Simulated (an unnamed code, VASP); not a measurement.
# Al7As7H18 (AlAs wire along [111], 14 atoms a period, H-terminated) in two plane-wave programs, part 2 of 2

Aim: how closely do two programs agree when they are given the same cell, functional and k mesh? Of the first pair: The structure shown is the start of the unnamed-code relaxation below; VASP solves that cell, so the two are compared at the walk's first step.

VASP 6.6.1 and the unnamed code.

So far. Step 4 (Comparison): The forces differ by 29 meV/Å r.m.s., which is 7.8 % of the r.m.s. force of 0.373 eV/Å (both taken over all components). Step 5 (unnamed code: relaxation, PBE): This is the run of step 2 again, met here at its other cell.

## 6. VASP: single point, PBE, cell relaxed in part, pair 2

Level of this step: PBE; plane waves and PAW (Al, As, H) (VASP).

The same cell, functional, mesh and smearing now go to VASP, with its own data sets.

Contents of INCAR:

```
SYSTEM = Al7As7H18
PREC = Accurate
ENCUT = 500
EDIFF = 1E-06
NELM = 120
ISMEAR = -1
SIGMA = 0.05
LREAL = Auto
ALGO = Normal
GGA = PE
NBANDS = 60
LORBIT = 11
LWAVE = .FALSE.
LCHARG = .FALSE.
ISIF = 2
LASPH = .TRUE.
GGA_COMPAT = .FALSE.
EFERMI = MIDGAP
KPAR = 4
```

Contents of POSCAR:

```
Al7As7H18
1.0
   13.4160000000      0.0000000000      0.0000000000
    0.0000000000     14.4200000000      0.0000000000
    0.0000000000      0.0000000000      9.9298059672
Al As H
7 7 18
Direct
    0.4999821529      0.5007436252      0.0326368560
    0.3409505636      0.4151197696      0.3215764944
    0.4999821529      0.6715422972      0.3215408199
    0.6590137422      0.4151197696      0.3215764944
    0.3425760711      0.5852832873      0.6573125087
    0.4999821529      0.3315837369      0.6573626135
    0.6573882347      0.5852832873      0.6573125087
    0.4999821529      0.5006107194      0.2734352041
    0.3549018928      0.4227514657      0.5772692804
    0.4999821529      0.6565930091      0.5772198297
    0.6450624130      0.4227514657      0.5772692804
    0.3577197090      0.5771577987      0.9124255058
    0.4999821529      0.3478852056      0.9124399833
    0.6422445968      0.5771577987      0.9124255058
    0.2469859016      0.4758546182      0.2759929774
    0.3506817035      0.3089715248      0.2762986914
    0.3963583153      0.7166972631      0.2759817681
    0.6036059905      0.7166972631      0.2759817681
    0.6492826023      0.3089715248      0.2762986914
    0.7529784041      0.4758546182      0.2759929774
    0.2423985622      0.6389522040      0.6224039177
    0.4999821529      0.2239920018      0.6225181745
    0.7575657436      0.6389522040      0.6224039177
    0.2647732380      0.3743316852      0.6384709313
    0.4999821529      0.7534410287      0.6383298390
    0.7351910678      0.3743316852      0.6384709313
    0.2637912404      0.5366674302      0.9738437079
    0.3484358829      0.6730904982      0.9738103453
    0.4153310102      0.2924374885      0.9738494325
    0.5846332956      0.2924374885      0.9738494325
    0.6515284229      0.6730904982      0.9738103453
    0.7361730654      0.5366674302      0.9738437079
```

Contents of KPOINTS:

```
Automatic mesh
0
Gamma
1 1 9
0 0 0
```

Potentials, in the order of the species: Al, As and H (PBE family, release 64).

Started as:

```bash
mpirun -np 4 vasp_std
```

The program printed:

```text
[... set-up lines as in an earlier step ...]
 entering main loop
       N       E                     dE             d eps       ncg     rms          rms(c)
DAV:   1     0.373523783250E+03    0.37352E+03   -0.19396E+04   600   0.785E+02
DAV:   2    -0.553837131162E+02   -0.42891E+03   -0.41523E+03   876   0.147E+02
DAV:   3    -0.124006946392E+03   -0.68623E+02   -0.68208E+02   760   0.629E+01
DAV:   4    -0.126767560579E+03   -0.27606E+01   -0.27556E+01   800   0.150E+01
[...]
DAV:  23    -0.119607643462E+03   -0.29326E-05   -0.31916E-07   640   0.125E-03    0.720E-04
DAV:  24    -0.119607644758E+03   -0.12962E-05   -0.46936E-08   600   0.775E-04    0.161E-04
DAV:  25    -0.119607645711E+03   -0.95244E-06   -0.56749E-08   584   0.571E-04
   1 F= -.11960765E+03 E0= -.11960765E+03  d E =-.516743E-15
```

Parts of OUTCAR (step 6):

```text
  Total        0.4040577      0.3458859     -0.0032035      0.0000000      0.0161661      0.0000000
  in kB        0.3369961      0.2884791     -0.0026719      0.0000000      0.0134830      0.0000000
  external PRESSURE =       0.2076011 kB  Pullay stress =       0.0000000 kB

 POSITION                                       TOTAL-FORCE (eV/Angst)
 -----------------------------------------------------------------------------------
      6.70776      7.22072      0.32408        -0.000000      0.000372      0.002512
      4.57419      5.98603      3.19319        -0.013243     -0.005611      0.010986
      6.70776      9.68364      3.19284        -0.000000      0.020824      0.007654
      8.84133      5.98603      3.19319         0.013243     -0.005611      0.010986
      4.59600      8.43979      6.52699        -0.009905      0.004511      0.003798
      6.70776      4.78144      6.52748        -0.000000     -0.010884      0.003164
      8.81952      8.43979      6.52699         0.009905      0.004511      0.003798
      6.70776      7.21881      2.71516        -0.000000     -0.000439      0.013693
      4.76136      6.09608      5.73217         0.057796      0.031667     -0.034823
      6.70776      9.46807      5.73168        -0.000000     -0.066909     -0.035054
      8.65416      6.09608      5.73217        -0.057796      0.031667     -0.034823
      4.79917      8.32262      9.06021         0.071615     -0.046367     -0.081983
      6.70776      5.01650      9.06035        -0.000000      0.086342     -0.080231
      8.61635      8.32262      9.06021        -0.071615     -0.046367     -0.081983
[...]
-----------------------------------------------------------------------------------
    total drift:                               -0.000000     -0.003095      0.005428

  FREE ENERGIE OF THE ION-ELECTRON SYSTEM (eV)
  ---------------------------------------------------
  free  energy   TOTEN  =      -119.6076457109 eV

  energy  without entropy=     -119.6076457109  energy(sigma->0) =     -119.60764571

[... 1 part as in an earlier step ...]

[... 2 further parts left out ...]
[key lines of the parts left out:]
E-fermi :  -2.6589
```

## 7. Differences

What differs besides the data sets and the points named for the pairs above, as far as they apply: the data sets hold 144 valence electrons in the unnamed code (on its PAW soft_1 files) and 74 in VASP; the cutoff is 420 eV in the unnamed code and 500 eV in VASP (PREC = Accurate, projectors in real space); the unnamed code's pressure holds a Pulay correction, VASP's none. Total energies have different zeros and are not compared.

Both answers:

| quantity | unnamed code | VASP | difference |
| --- | --- | --- | --- |
| pressure (GPa) | 0.00 | 0.02 | -0.02 |
| gap on the k mesh (eV) | 3.643 | 3.638 | +0.005 |

Forces on 7 of the 32 atoms, those with the largest forces and the largest differences (eV/Å; atoms numbered as in POSCAR):

| atom | unnamed code x, y, z | VASP x, y, z |
| --- | --- | --- |
| As12 | 0.005, -0.003, -0.012 | 0.072, -0.046, -0.082 |
| As13 | 0.000, 0.005, -0.013 | 0.000, 0.086, -0.080 |
| As14 | -0.005, -0.003, -0.012 | -0.072, -0.046, -0.082 |
| H27 | -0.008, -0.002, 0.003 | -0.077, -0.032, 0.037 |
| H28 | -0.002, 0.008, 0.003 | -0.010, 0.083, 0.037 |
| H31 | 0.002, 0.008, 0.003 | 0.010, 0.083, 0.037 |
| H32 | 0.008, -0.002, 0.003 | 0.077, -0.032, 0.037 |

The forces differ by 34 meV/Å r.m.s., where the r.m.s. force is 0.005 eV/Å in the unnamed code and 0.037 eV/Å in VASP: the atoms lie near their places of rest in the unnamed code, so a percentage would say little (all taken over all components). A gap on the mesh is an upper bound, since the band edges may lie between its points.

## 8. What came out

| Item | Value |
| --- | --- |
| r.m.s. force difference (single point, PBE, start cell, pair 1) | 7.8 % of the r.m.s. force |
| r.m.s. force difference (single point, PBE, cell relaxed in part, pair 2) | 34 meV/Å |

**Reading.** The r.m.s. force difference is 34 meV/Å (single point, PBE, cell relaxed in part, pair 2), beyond the 12 meV/Å picked in this series as the mark of a large difference. The data sets hold unlike numbers of valence electrons (144 in the unnamed code and 74 in VASP), so part of the differences may come from the potentials. What causes the difference of the single point, PBE, start cell, pair 1 pair stays open here. What causes the difference of the single point, PBE, cell relaxed in part, pair 2 pair stays open here. How closely two codes agree says nothing of how well the functional describes the real material.

[Lines on the potential files, build, host, timing and source positions are cut from VASP's logs without a mark.]

[Logs are printed without paths, hosts, clocks, repeated set-up lines and the standing remarks that a program may print on its own settings, such as how far it seeks lower states.]

[Hosts, paths, dates, database ids (printed as entryN), source tags and the programs' standing remarks are cut or masked in the printed files.]

[VASP runs that did not converge can be left out without a line of their own.]
